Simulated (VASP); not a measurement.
These are rev-vdW-DF2, VASP's PBE PAW potentials (set 64) (plane waves; VASP) values and carry that method's errors.

The input files of a VASP run:

### KPOINTS
```
Automatic
0
Gamma
7 7 7
0 0 0
```

### INCAR
```
# general
SYSTEM   = Ag2O
PREC     = Accurate
ENCUT    = 520
LREAL    = F
LASPH    = T

# electronic loop
EDIFF    = 1E-7
NELM     = 100
ALGO     = Normal
LMAXMIX  = 4

# smearing
ISMEAR   = 1
SIGMA    = 0.1

# functional
GGA      = MK
LUSE_VDW = T
AGGAC    = 0.0
PARAM1   = 0.1234568
PARAM2   = 0.7114
ZAB_VDW  = -1.8867

# ions
ISIF     = 2

# output
LWAVE    = F
LCHARG   = F
```

POSCAR:
```
Ag2O
4.7575890
  1.0000000750   0.0000000000   0.0000000000
  0.0000000000   1.0000000750   0.0000000000
  0.0000000000   0.0000000000   1.0000000750
Ag O
4 2
direct
  0.7500000000   0.2500000000   0.7500000000
  0.2500000000   0.7500000000   0.7500000000
  0.7500000000   0.7500000000   0.2500000000
  0.2500000000   0.2500000000   0.2500000000
  0.0000000000   0.0000000000   0.0000000000
  0.5000000000   0.5000000000   0.5000000000
```

POTCAR, in this order: Ag O (PBE.64 set). Program: vasp_std.

Output of the run:

File OSZICAR:
```
       N       E                     dE             d eps       ncg     rms          rms(c)
DAV:   1     0.402977041918E+03    0.40298E+03   -0.29002E+04  1320   0.164E+03
DAV:   2     0.127841142603E+02   -0.39019E+03   -0.37883E+03  1433   0.361E+02
DAV:   3    -0.118015233580E+02   -0.24586E+02   -0.24233E+02  1503   0.862E+01
DAV:   4    -0.121511684169E+02   -0.34965E+00   -0.34910E+00  1432   0.113E+01
DAV:   5    -0.121547678128E+02   -0.35994E-02   -0.35977E-02  1560   0.111E+00    0.207E+01
DAV:   6    -0.831796514902E+01    0.38368E+01   -0.25965E+01  1637   0.376E+01    0.121E+01
DAV:   7    -0.799506494460E+01    0.32290E+00   -0.24844E+00  1467   0.129E+01    0.873E+00
DAV:   8    -0.809528689220E+01   -0.10022E+00   -0.15395E+00  1422   0.674E+00    0.400E+00
DAV:   9    -0.797235941779E+01    0.12293E+00   -0.39538E-01  1650   0.392E+00    0.794E-01
DAV:  10    -0.797212842295E+01    0.23099E-03   -0.30322E-02  1350   0.104E+00    0.237E-01
DAV:  11    -0.797211056946E+01    0.17853E-04   -0.70879E-04  1594   0.157E-01    0.161E-01
DAV:  12    -0.797211163822E+01   -0.10688E-05   -0.17379E-04  1361   0.999E-02    0.416E-02
DAV:  13    -0.797208516969E+01    0.26469E-04   -0.12509E-04  1913   0.840E-02    0.117E-02
DAV:  14    -0.797208621725E+01   -0.10476E-05   -0.11627E-05  1354   0.222E-02    0.988E-03
DAV:  15    -0.797208588708E+01    0.33017E-06   -0.23066E-06  1382   0.871E-03    0.106E-03
DAV:  16    -0.797208580580E+01    0.81273E-07   -0.11590E-07   755   0.313E-03
   1 F= -.79720858E+01 E0= -.79722150E+01  d E =0.387560E-03
```

### OUTCAR
```
------------------------ aborting loop because EDIFF is reached ----------------------------------------
  FORCE on cell =-STRESS in cart. coord.  units (eV):
  Direction    XX          YY          ZZ          XY          YZ          ZX
  --------------------------------------------------------------------------------------
  Total       -0.0003483     -0.0003483     -0.0003483      0.0000000      0.0000000      0.0000000
  in kB       -0.0051820     -0.0051820     -0.0051820      0.0000000      0.0000000      0.0000000
  external PRESSURE =      -0.0051820 kB  Pullay stress =       0.0000000 kB
  volume of cell :      107.69
      direct lattice vectors                 reciprocal lattice vectors
     4.757589357  0.000000000  0.000000000     0.210190482  0.000000000  0.000000000
     0.000000000  4.757589357  0.000000000     0.000000000  0.210190482  0.000000000
     0.000000000  0.000000000  4.757589357     0.000000000  0.000000000  0.210190482
  FREE ENERGIE OF THE ION-ELECTRON SYSTEM (eV)
  ---------------------------------------------------
  free  energy   TOTEN  =        -7.9720858058 eV

  energy  without entropy=       -7.9724733660  energy(sigma->0) =       -7.97221499
```
(Selected blocks of OUTCAR.)

### OUTCAR
```
 val. band max:        4.2090603660   @ k =   0.0000   0.0000   0.0000

 cond. band min:       4.2383656792   @ k =   0.0000   0.0000   0.0000


 Fermi energy:         4.2338997712

 k-point     1 :       0.0000    0.0000    0.0000
  band No.  band energies     occupation
      1     -14.3632      2.00000
      2     -13.7123      2.00000
      3      -2.4259      2.00000
      4      -2.4259      2.00000
      5      -2.4259      2.00000
      6      -0.2850      2.00000
      7       0.0588      2.00000
      8       0.0588      2.00000
      9       0.2578      2.00000
     10       0.2578      2.00000
     11       0.2578      2.00000
     12       0.6601      2.00000
     13       0.6601      2.00000
     14       0.6601      2.00000
     15       1.1265      2.00000
     16       1.1265      2.00000
     17       1.2905      2.00000
     18       1.2905      2.00000
     19       1.2905      2.00000
     20       1.4822      2.00000
     21       1.4822      2.00000
     22       1.4822      2.00000
     23       1.6469      2.00000
     24       1.6469      2.00000
     25       1.6469      2.00000
     26       4.2091      1.40638
     27       4.2091      1.40638
     28       4.2091      1.40638
     29       4.2384      0.92450
     30       6.3228      0.00000
     31       6.3228      0.00000
     32      11.3466      0.00000
     33      11.3466      0.00000

 k-point     2 :       0.1429    0.0000    0.0000
  band No.  band energies     occupation
      1     -14.3324      2.00000
      2     -13.7461      2.00000
      3      -2.3589      2.00000
      4      -2.3589      2.00000
      5      -2.3325      2.00000
      6      -0.2003      2.00000
      7      -0.0795      2.00000
      8      -0.0385      2.00000
      9      -0.0385      2.00000
     10       0.1099      2.00000
     11       0.2833      2.00000
     12       0.5641      2.00000
     13       0.6946      2.00000
     14       0.6946      2.00000
     15       1.1442      2.00000
...
```

The compound is Ag2O in the cuprite structure. It was relaxed first.
